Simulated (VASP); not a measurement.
All values below come from PBEsol GGA, VASP's PBE PAW potentials (set 64) (plane waves; VASP).

Gaps are without spin-orbit coupling.

Q: Order these relaxed crystals by band gap, smallest first: CuGaSe2, I-42d (122); HgO, P3_121 (152); Ge3PbSe4, Pm (6); Li2S, Fm-3m (225).

A: CuGaSe2, I-42d (122) (0.15 eV), Ge3PbSe4, Pm (6) (0.48 eV), HgO, P3_121 (152) (1.20 eV), Li2S, Fm-3m (225) (3.20 eV)
